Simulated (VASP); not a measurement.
Calculation: B3LYP hybrid, VASP's PBE PAW potentials (set 64) (plane waves; VASP).

VASP input:

**INCAR**
```
AEXX  =  0.2
AGGAC  =  0.81
AGGAX  =  0.72
ALDAC  =  0.19
ALGO  =  Normal
EDIFF  =  1E-6
ENCUT  =  400
GGA  =  B3
HFRCUT  =  -1
ISIF  =  2
ISMEAR  =  0
ISYM  =  3
LASPH  =  T
LCHARG  =  F
LHFCALC  =  T
LREAL  =  F
LWAVE  =  F
NELM  =  100
PREC  =  Accurate
PRECFOCK  =  Fast
SIGMA  =  0.01
SYSTEM  =  MgO
```

### POSCAR
```
MgO
1
    0.0000000000     2.0548500000     2.0548500000
    2.0548500000     0.0000000000     2.0548500000
    2.0548500000     2.0548500000     0.0000000000
Mg O
1 1
Direct
  0.0000000000   0.0000000000   0.0000000000
  0.5000000000   0.5000000000   0.5000000000
```

File KPOINTS:
```
K-points
0
G
4 4 4
0 0 0
```

POTCAR, in this order: Mg O (PBE.64 set). Program: vasp_std.

Output

**OUTCAR**
```
 ion  position               nearest neighbor table
   1  0.000  0.000  0.000-   2 2.05   2 2.05   2 2.05   2 2.05   2 2.05   2 2.05
   2  0.500  0.500  0.500-   1 2.05   1 2.05   1 2.05   1 2.05   1 2.05   1 2.05
  LATTYP: Found a face centered cubic cell.
 ALAT       =     4.1097000000
 Subroutine PRICEL returns:
 Original cell was already a primitive cell.
 Subroutine GETGRP returns: Found 48 space group operations
The static configuration has the point symmetry O_h .
The dynamic configuration has the point symmetry O_h .
 Subroutine INISYM returns: Found 48 space group operations
 Subroutine IBZKPT returns following result:
 Found      8 irreducible k-points:

 Following reciprocal coordinates:
            Coordinates               Weight
  0.000000  0.000000  0.000000      1.000000
  0.250000  0.000000  0.000000      8.000000
  0.500000  0.000000  0.000000      4.000000
  0.250000  0.250000  0.000000      6.000000
  0.500000  0.250000  0.000000     24.000000
 -0.250000  0.250000  0.000000     12.000000
  0.500000  0.500000  0.000000      3.000000
 -0.250000  0.500000  0.250000      6.000000
 Subroutine IBZKPT_HF returns following result:
   k-points           NKPTS =      8   k-points in BZ     NKDIM =     64   number of bands    NBANDS=      8
   number of dos      NEDOS =    301   number of ions     NIONS =      2
   total plane-waves  NPLWV =   8000
   dimension x,y,z NGX =    20 NGY =   20 NGZ =   20
   dimension x,y,z NGXF=    40 NGYF=   40 NGZF=   40
   ions per type =               1   1
   PREC   = accura    normal or accurate (medium, high low for compatibility)
   ISTART =      0    job   : 0-new  1-cont  2-samecut
   ICHARG =      2    charge: 1-file 2-atom 10-const
   ISPIN  =      1    spin polarized calculation?
   LNONCOLLINEAR =      F non collinear calculations
   LSORBIT =      F    spin-orbit coupling
   INIWAV =      1    electr: 0-lowe 1-rand  2-diag
   ENCUT  =  400.0 eV  29.40 Ry    5.42 a.u.   4.74  4.74  4.74*2*pi/ulx,y,z
   NELM   =    100;   NELMIN=  2; NELMDL= -5     # of ELM steps
   EDIFF  = 0.1E-05   stopping-criterion for ELM
   LREAL  =      F    real-space projection
   NLSPLINE    = F    spline interpolate recip. space projectors
   LMAXMIX     =    2 max onsite mixed and CHGCAR
   VOSKOWN=      0    Vosko Wilk Nusair interpolation
   EDIFFG = 0.1E-04   stopping-criterion for IOM
   NSW    =      0    number of steps for IOM
   NBLOCK =      1;   KBLOCK =      1    inner block; outer block
   IBRION =     -1    ionic relax: 0-MD 1-quasi-New 2-CG
   NFREE  =      0    steps in history (QN), initial steepest desc. (CG)
   ISIF   =      2    stress and relaxation
   ISYM   =      3    0-nonsym 1-usesym 2-fastsym
   TEIN   =    0.0    initial temperature
   TEBEG  =    0.0;   TEEND  =   0.0 temperature during run
   SMASS  =  -3.00    Nose mass-parameter (am)
   PSTRESS=    0.0 pullay stress
   NELECT =       8.0000    total number of electrons
   EFERMI =   0.00;   METHOD = LEGACY
   ISMEAR =     0;   SIGMA  =   0.01  broadening in eV -4-tet -1-fermi 0-gaus
   IALGO  =     38    algorithm
   LDIAG  =      T    sub-space diagonalisation (order eigenvalues)
   IMIX   =      1    mixing-type and parameters
     AMIX     =   0.40;   BMIX     =  1.00
     AMIX_MAG =   1.60;   BMIX_MAG =  1.00
     AMIN     =   0.10
   GGA     = B3    functional components
   VOSKOWN =     0    Vosko Wilk Nusair interpolation
   LHFCALC =     T    Hartree Fock is set to
   NKREDX  =     1    reduce k-point grid by
   AEXX    =    0.2000 exact exchange contribution
   HFSCREEN=    0.0000 screening length (either q_TF or 0.3 A-1)
   HFRCUT  =   -1.0000 spherical cutoff for potential kernel
   AGGAX   =    0.7200 GGA exchange part
   ALDAC   =    0.1900 LDA correlation
   AGGAC   =    0.8100 GGA correlation
...
```

OSZICAR:
```
       N       E                     dE             d eps       ncg     rms          rms(c)
DAV:   1    -0.101395781093E+03   -0.10140E+03   -0.44632E+03   152   0.724E+02
DAV:   2    -0.124350489934E+03   -0.22955E+02   -0.22955E+02   176   0.136E+02
DAV:   3    -0.124523466894E+03   -0.17298E+00   -0.17298E+00   128   0.138E+01
DAV:   4    -0.124523777869E+03   -0.31098E-03   -0.31097E-03   168   0.624E-01
DAV:   5    -0.159376230294E+02    0.10859E+03   -0.12345E+00   128   0.811E+00    0.824E+00
DAV:   6    -0.136032542076E+02    0.23344E+01   -0.10084E+01   128   0.246E+01    0.223E+00
DAV:   7    -0.137972510274E+02   -0.19400E+00   -0.91023E-01   128   0.674E+00    0.203E+00
DAV:   8    -0.137704772325E+02    0.26774E-01   -0.27380E-02   128   0.183E+00    0.106E+00
DAV:   9    -0.137631119085E+02    0.73653E-02   -0.24217E-02   128   0.154E+00    0.485E-01
DAV:  10    -0.137614777450E+02    0.16342E-02   -0.88896E-04   136   0.421E-01    0.278E-01
DAV:  11    -0.137607147907E+02    0.76295E-03   -0.53485E-04   128   0.201E-01    0.172E-01
DAV:  12    -0.137604961641E+02    0.21863E-03   -0.16510E-04   128   0.124E-01    0.107E-01
DAV:  13    -0.137604245829E+02    0.71581E-04   -0.33898E-05   128   0.782E-02    0.643E-02
DAV:  14    -0.137604014738E+02    0.23109E-04   -0.12918E-05   136   0.512E-02    0.379E-02
DAV:  15    -0.137603944508E+02    0.70230E-05   -0.46832E-06   128   0.297E-02    0.226E-02
DAV:  16    -0.137603924543E+02    0.19964E-05   -0.18159E-06   128   0.175E-02    0.137E-02
DAV:  17    -0.137603919625E+02    0.49180E-06   -0.67044E-07    64   0.107E-02
   1 F= -.13760392E+02 E0= -.13760392E+02  d E =-.182841E-60
```

### OUTCAR
```
------------------------ aborting loop because EDIFF is reached ----------------------------------------
  FORCE on cell =-STRESS in cart. coord.  units (eV):
  Direction    XX          YY          ZZ          XY          YZ          ZX
  --------------------------------------------------------------------------------------
  Total        1.1009761      1.1009761      1.1009761     -0.0000000     -0.0000000      0.0000000
  in kB      101.6525092    101.6525092    101.6525092     -0.0000000     -0.0000000      0.0000000
  external PRESSURE =     101.6525092 kB  Pullay stress =       0.0000000 kB
  volume of cell :       17.35
      direct lattice vectors                 reciprocal lattice vectors
     0.000000000  2.054850000  2.054850000    -0.243326764  0.243326764  0.243326764
     2.054850000  0.000000000  2.054850000     0.243326764 -0.243326764  0.243326764
     2.054850000  2.054850000  0.000000000     0.243326764  0.243326764 -0.243326764
  FREE ENERGIE OF THE ION-ELECTRON SYSTEM (eV)
  ---------------------------------------------------
  free  energy   TOTEN  =       -13.7603919625 eV

  energy  without entropy=      -13.7603919625  energy(sigma->0) =      -13.76039196

  exchange ACFDT corr.  =         0.00000000  see jH, gK, PRB 81, 115126
```
(Selected blocks of OUTCAR.)

At this cut-off the stress carries a Pulay error, which pulls relaxed volumes low.

The structure is rock-salt MgO from a computed database's entry, with its cell scaled. At a = 4.11 Å it is compressed against MgO at ambient pressure, so the large positive pressure mostly reflects the chosen cell. How it stands against other phases isn't given here. The cell was not relaxed at this level. The k-mesh is coarse (spacing up to 0.66 per Å, 2π included), so the numbers may not be converged in it. The run is one of a series of settings (AEXX = 0.2, AGGAC = 0.81, AGGAX = 0.72, ALDAC = 0.19, GGA = B3, HFRCUT = -1, ISYM = 3, LHFCALC = .TRUE., PRECFOCK = Fast, KPOINTS 4×4×4 Γ-centred mesh against the base run), some of them coarse on purpose.
